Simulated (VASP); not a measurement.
Calculation: PBEsol GGA, VASP's PBE PAW potentials (set 64) (plane waves; VASP).

VASP ran on this input.

### INCAR
```
SYSTEM = GaSb
PREC = Accurate
ENCUT = 500
EDIFF = 1E-6
NELM = 100
ALGO = Normal
LREAL = .FALSE.
LASPH = .TRUE.
ISMEAR = 0
SIGMA = 0.05
GGA = PS
LMAXMIX = 4
LWAVE = .FALSE.
LCHARG = .FALSE.
IBRION = 2
ISIF = 3
NSW = 40
EDIFFG = -0.02
PSTRESS = 300
```

**KPOINTS**
```
Automatic mesh
0
Gamma
8 8 8
0 0 0
```

### POSCAR
```
GaSb
1
    0.0000000000     2.7734881478     2.7734881478
    2.7734881478     0.0000000000     2.7734881478
    2.7734881478     2.7734881478     0.0000000000
Ga Sb
1 1
Direct
  1.0000000000   1.0000000000   1.0000000000
  0.2500000000   0.2500000000   0.2500000000
```

POTCAR, in this order: Ga_d Sb (PBE.64 set). Program: vasp_std.

Output of the run:

**OSZICAR**
```
       N       E                     dE             d eps       ncg     rms          rms(c)
DAV:   1     0.840864497983E+02    0.84086E+02   -0.88600E+03   754   0.187E+03
DAV:   2    -0.138216969597E+01   -0.85469E+02   -0.82624E+02   844   0.333E+02
DAV:   3    -0.720277115781E+01   -0.58206E+01   -0.57978E+01   922   0.757E+01
DAV:   4    -0.730933741027E+01   -0.10657E+00   -0.10654E+00   898   0.112E+01
DAV:   5    -0.731192384982E+01   -0.25864E-02   -0.25864E-02   922   0.154E+00    0.459E+00
DAV:   6    -0.717399050731E+01    0.13793E+00   -0.11926E-01  1052   0.781E+00    0.280E+00
DAV:   7    -0.711758817589E+01    0.56402E-01   -0.10575E-01   869   0.336E+00    0.499E-01
DAV:   8    -0.711798652653E+01   -0.39835E-03   -0.72244E-03   912   0.134E+00    0.231E-01
DAV:   9    -0.711814283339E+01   -0.15631E-03   -0.71203E-04   799   0.202E-01    0.934E-02
DAV:  10    -0.711811425808E+01    0.28575E-04   -0.31924E-05   885   0.520E-02    0.150E-02
DAV:  11    -0.711811803203E+01   -0.37739E-05   -0.99493E-06   869   0.207E-02    0.270E-03
DAV:  12    -0.711811818759E+01   -0.15556E-06   -0.55946E-07   562   0.137E-02
   1 F= 0.87138199E+00 E0= 0.87138316E+00  d E =0.871382E+00
```

File OUTCAR:
```
------------------------ aborting loop because EDIFF is reached ----------------------------------------
  FORCE on cell =-STRESS in cart. coord.  units (eV):
  Direction    XX          YY          ZZ          XY          YZ          ZX
  --------------------------------------------------------------------------------------
  Total        7.9649165      7.9649165      7.9649165      0.0000000      0.0000000      0.0000000
  in kB      299.0768987    299.0768987    299.0768987      0.0000000      0.0000000      0.0000000
  external PRESSURE =      -0.9231013 kB  Pullay stress =     300.0000000 kB
  volume of cell :       42.67
      direct lattice vectors                 reciprocal lattice vectors
     0.000000000  2.773488148  2.773488148    -0.180278398  0.180278398  0.180278398
     2.773488148  0.000000000  2.773488148     0.180278398 -0.180278398  0.180278398
     2.773488148  2.773488148  0.000000000     0.180278398  0.180278398 -0.180278398
  FREE ENERGIE OF THE ION-ELECTRON SYSTEM (eV)
  ---------------------------------------------------
  free  energy   TOTEN  =        -7.1181181876 eV

  energy  without entropy=       -7.1181158621  energy(sigma->0) =       -7.11811702
  enthalpy is  TOTEN    =         0.8713819932 eV   P V=        7.9895001808

 reached required accuracy - stopping structural energy minimisation
```
(Selected blocks of OUTCAR.)

File OUTCAR:
```
 val. band max:        8.2943478775   @ k =   0.0000   0.0000   0.0000

 cond. band min:       8.5245439729   @ k =   0.3750   0.3750   0.0000


 Fermi energy:         8.4059657511

 k-point     1 :       0.0000    0.0000    0.0000
  band No.  band energies     occupation
      1      -7.6414      2.00000
      2      -7.6414      2.00000
      3      -7.6414      2.00000
      4      -7.5251      2.00000
      5      -7.5251      2.00000
      6      -5.7016      2.00000
      7       8.2943      1.99841
      8       8.2943      1.99841
      9       8.2943      1.99841
     10      10.5770      0.00000
     11      10.8608      0.00000
     12      10.8608      0.00000
     13      10.8608      0.00000

 k-point     2 :       0.1250    0.0000    0.0000
  band No.  band energies     occupation
      1      -7.6574      2.00000
      2      -7.6364      2.00000
      3      -7.6364      2.00000
      4      -7.5260      2.00000
      5      -7.5260      2.00000
      6      -5.4729      2.00000
      7       6.1810      2.00000
      8       7.8652      2.00000
      9       7.8652      2.00000
     10      10.3304      0.00000
     11      11.3894      0.00000
     12      11.3894      0.00000
     13      12.6028      0.00000

 k-point     3 :       0.2500    0.0000    0.0000
  band No.  band energies     occupation
      1      -7.6917      2.00000
      2      -7.6255      2.00000
      3      -7.6255      2.00000
      4      -7.5273      2.00000
      5      -7.5273      2.00000
      6      -4.8141      2.00000
      7       3.4387      2.00000
      8       7.1906      2.00000
      9       7.1906      2.00000
     10       9.8007      0.00000
     11      12.0022      0.00000
     12      12.0022      0.00000
     13      14.6878      0.00000

 k-point     4 :       0.3750    0.0000    0.0000
  band No.  band energies     occupation
      1      -7.7220      2.00000
      2      -7.6164      2.00000
      3      -7.6164      2.00000
...
```

Unless said otherwise, spin-orbit coupling is left out, though it shifts the bands of the heavy elements here.

The compound is GaSb in the zinc blende structure. It was relaxed first under an external pressure of 30 GPa. The zinc blende structure is held by symmetry here: real GaSb turns into a denser, metallic phase well below this pressure, so the cell and its gap are hypothetical.
